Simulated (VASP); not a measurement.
Method: r2SCAN meta-GGA, VASP's PBE PAW potentials (set 64) (plane waves; VASP).

A VASP calculation is set up with these files.

### KPOINTS
```
kpoints
0
G
  6 6 6
```

### POSCAR
```
Na2S
1.0
  0.0000000000   3.2450859624   3.2450859624
  3.2450859624   0.0000000000   3.2450859624
  3.2450859624   3.2450859624   0.0000000000
Na S
2 1
Cartesian
  1.6225429812   1.6225429812   1.6225429812
  4.8676289436   4.8676289436   4.8676289436
  0.0000000000   0.0000000000   0.0000000000
```

INCAR:
```
ALGO  =  Normal
EDIFF  =  1E-7
ENCUT  =  480
ISIF  =  2
ISMEAR  =  0
LASPH  =  .True.
LCHARG  =  .False.
LMIXTAU  =  .True.
LREAL  =  .False.
LWAVE  =  .False.
METAGGA  =  R2SCAN
NELM  =  100
PREC  =  Accurate
SIGMA  =  0.05
SYSTEM  =  Na2S
```

POTCAR, in this order: Na_pv S (PBE.64 set). Program: vasp_std.

The resulting files:

File OUTCAR:
```
 ion  position               nearest neighbor table
   1  0.250  0.250  0.250-
   2  0.750  0.750  0.750-
   3  0.000  0.000  0.000-
  LATTYP: Found a face centered cubic cell.
 ALAT       =     6.4901719248
 Subroutine PRICEL returns:
 Original cell was already a primitive cell.
 Subroutine GETGRP returns: Found 48 space group operations
The static configuration has the point symmetry O_h .
The dynamic configuration has the point symmetry O_h .
 Subroutine INISYM returns: Found 48 space group operations
 Subroutine IBZKPT returns following result:
 Found     16 irreducible k-points:

 Following reciprocal coordinates:
            Coordinates               Weight
  0.000000  0.000000  0.000000      1.000000
  0.166667  0.000000  0.000000      8.000000
  0.333333  0.000000  0.000000      8.000000
  0.500000  0.000000  0.000000      4.000000
  0.166667  0.166667  0.000000      6.000000
  0.333333  0.166667  0.000000     24.000000
  0.500000  0.166667  0.000000     24.000000
 -0.333333  0.166667  0.000000     24.000000
 -0.166667  0.166667  0.000000     12.000000
  0.333333  0.333333  0.000000      6.000000
  0.500000  0.333333  0.000000     24.000000
 -0.333333  0.333333  0.000000     12.000000
  0.500000  0.500000  0.000000      3.000000
  0.500000  0.333333  0.166667     24.000000
 -0.333333  0.333333  0.166667     24.000000
 -0.333333  0.500000  0.166667     12.000000
   k-points           NKPTS =     16   k-points in BZ     NKDIM =     16   number of bands    NBANDS=     14
   number of dos      NEDOS =    301   number of ions     NIONS =      3
   total plane-waves  NPLWV =  46656
   dimension x,y,z NGX =    36 NGY =   36 NGZ =   36
   dimension x,y,z NGXF=    72 NGYF=   72 NGZF=   72
   ions per type =               2   1
   PREC   = accura    normal or accurate (medium, high low for compatibility)
   ISTART =      0    job   : 0-new  1-cont  2-samecut
   ICHARG =      2    charge: 1-file 2-atom 10-const
   ISPIN  =      1    spin polarized calculation?
   LNONCOLLINEAR =      F non collinear calculations
   LSORBIT =      F    spin-orbit coupling
   INIWAV =      1    electr: 0-lowe 1-rand  2-diag
   ENCUT  =  480.0 eV  35.28 Ry    5.94 a.u.   8.20  8.20  8.20*2*pi/ulx,y,z
   NELM   =    100;   NELMIN=  2; NELMDL= -5     # of ELM steps
   EDIFF  = 0.1E-06   stopping-criterion for ELM
   LREAL  =      F    real-space projection
   NLSPLINE    = F    spline interpolate recip. space projectors
   LMAXMIX     =    2 max onsite mixed and CHGCAR
   VOSKOWN=      0    Vosko Wilk Nusair interpolation
   EDIFFG = 0.1E-05   stopping-criterion for IOM
   NSW    =      0    number of steps for IOM
   NBLOCK =      1;   KBLOCK =      1    inner block; outer block
   IBRION =     -1    ionic relax: 0-MD 1-quasi-New 2-CG
   NFREE  =      0    steps in history (QN), initial steepest desc. (CG)
   ISIF   =      2    stress and relaxation
   ISYM   =      2    0-nonsym 1-usesym 2-fastsym
   TEIN   =    0.0    initial temperature
   TEBEG  =    0.0;   TEEND  =   0.0 temperature during run
   SMASS  =  -3.00    Nose mass-parameter (am)
   PSTRESS=    0.0 pullay stress
   NELECT =      20.0000    total number of electrons
   EFERMI =   0.00;   METHOD = LEGACY
   ISMEAR =     0;   SIGMA  =   0.05  broadening in eV -4-tet -1-fermi 0-gaus
   IALGO  =     38    algorithm
   LDIAG  =      T    sub-space diagonalisation (order eigenvalues)
   IMIX   =      4    mixing-type and parameters
     AMIX     =   0.40;   BMIX     =  1.00
     AMIX_MAG =   1.60;   BMIX_MAG =  1.00
     AMIN     =   0.10
   METAGGA = R2SCAN    functional components
   VOSKOWN =     0    Vosko Wilk Nusair interpolation
...
```

OSZICAR:
```
       N       E                     dE             d eps       ncg     rms          rms(c)
DAV:   1     0.137862341988E+03    0.13786E+03   -0.10650E+04   448   0.145E+03
DAV:   2    -0.102462615986E+02   -0.14811E+03   -0.14496E+03   484   0.379E+02
DAV:   3    -0.214906490276E+02   -0.11244E+02   -0.11201E+02   532   0.102E+02
DAV:   4    -0.217022947753E+02   -0.21165E+00   -0.21132E+00   550   0.153E+01
DAV:   5    -0.217066419498E+02   -0.43472E-02   -0.43470E-02   592   0.215E+00    0.379E+00
DAV:   6    -0.189972470720E+02    0.27094E+01   -0.21585E+00   490   0.139E+01    0.400E+00
DAV:   7    -0.185784198688E+02    0.41883E+00   -0.30025E-01   448   0.776E+00    0.202E+00
DAV:   8    -0.197174405823E+02   -0.11390E+01   -0.86125E-01   448   0.614E+00    0.109E+00
DAV:   9    -0.189153449184E+02    0.80210E+00   -0.38641E-01   466   0.608E+00    0.632E-01
DAV:  10    -0.187525011085E+02    0.16284E+00   -0.22742E-01   448   0.630E+00    0.236E-01
DAV:  11    -0.189108485124E+02   -0.15835E+00   -0.13642E-01   448   0.477E+00    0.276E-01
DAV:  12    -0.189172880151E+02   -0.64395E-02   -0.23168E-03   556   0.651E-01    0.244E-01
DAV:  13    -0.189612868652E+02   -0.43999E-01   -0.69212E-02   448   0.316E+00    0.246E-01
DAV:  14    -0.189547222975E+02    0.65646E-02   -0.35779E-03   460   0.671E-01    0.311E-01
DAV:  15    -0.189523620358E+02    0.23603E-02   -0.52363E-04   448   0.303E-01    0.340E-01
DAV:  16    -0.189649911514E+02   -0.12629E-01   -0.10398E-02   448   0.143E+00    0.139E-01
DAV:  17    -0.189661589854E+02   -0.11678E-02   -0.76999E-04   448   0.354E-01    0.996E-02
DAV:  18    -0.189661686811E+02   -0.96956E-05   -0.36402E-04   448   0.219E-01    0.663E-02
DAV:  19    -0.189662925125E+02   -0.12383E-03   -0.20205E-04   448   0.153E-01    0.187E-02
DAV:  20    -0.189664313672E+02   -0.13885E-03   -0.91859E-05   448   0.135E-01    0.238E-02
DAV:  21    -0.189664960241E+02   -0.64657E-04   -0.53831E-06   472   0.285E-02    0.126E-02
DAV:  22    -0.189665186115E+02   -0.22587E-04   -0.61470E-06   448   0.209E-02    0.929E-03
DAV:  23    -0.189665084107E+02    0.10201E-04   -0.20398E-06   460   0.197E-02    0.305E-03
DAV:  24    -0.189665056060E+02    0.28047E-05   -0.79657E-07   520   0.836E-03    0.220E-03
DAV:  25    -0.189665080091E+02   -0.24031E-05   -0.78652E-08   344   0.435E-03    0.251E-03
DAV:  26    -0.189665092132E+02   -0.12041E-05   -0.29566E-08   344   0.220E-03    0.114E-03
DAV:  27    -0.189665104825E+02   -0.12693E-05   -0.20532E-08   338   0.171E-03    0.264E-04
DAV:  28    -0.189665105444E+02   -0.61888E-07   -0.28993E-09   260   0.871E-04
   1 F= -.18966511E+02 E0= -.18966511E+02  d E =-.146271E-15
```

**OUTCAR**
```
------------------------ aborting loop because EDIFF is reached ----------------------------------------
  FORCE on cell =-STRESS in cart. coord.  units (eV):
  Direction    XX          YY          ZZ          XY          YZ          ZX
  --------------------------------------------------------------------------------------
  Total        0.0848988      0.0848988      0.0848988      0.0000000      0.0000000     -0.0000000
  in kB        1.9902323      1.9902323      1.9902323      0.0000000      0.0000000     -0.0000000
  external PRESSURE =       1.9902323 kB  Pullay stress =       0.0000000 kB
  volume of cell :       68.35
      direct lattice vectors                 reciprocal lattice vectors
     0.000000000  3.245085962  3.245085962    -0.154079123  0.154079123  0.154079123
     3.245085962  0.000000000  3.245085962     0.154079123 -0.154079123  0.154079123
     3.245085962  3.245085962  0.000000000     0.154079123  0.154079123 -0.154079123
 POSITION                                       TOTAL-FORCE (eV/Angst)
 -----------------------------------------------------------------------------------
      1.62254      1.62254      1.62254        -0.000000     -0.000000     -0.000000
      4.86763      4.86763      4.86763         0.000000      0.000000      0.000000
      0.00000      0.00000      0.00000         0.000000     -0.000000     -0.000000
 -----------------------------------------------------------------------------------
    total drift:                                0.000000      0.000000      0.000000
  FREE ENERGIE OF THE ION-ELECTRON SYSTEM (eV)
  ---------------------------------------------------
  free  energy   TOTEN  =       -18.9665105444 eV

  energy  without entropy=      -18.9665105444  energy(sigma->0) =      -18.96651054
```
(Selected blocks of OUTCAR.)

The compound is Na2S in the antifluorite structure. It was relaxed first.
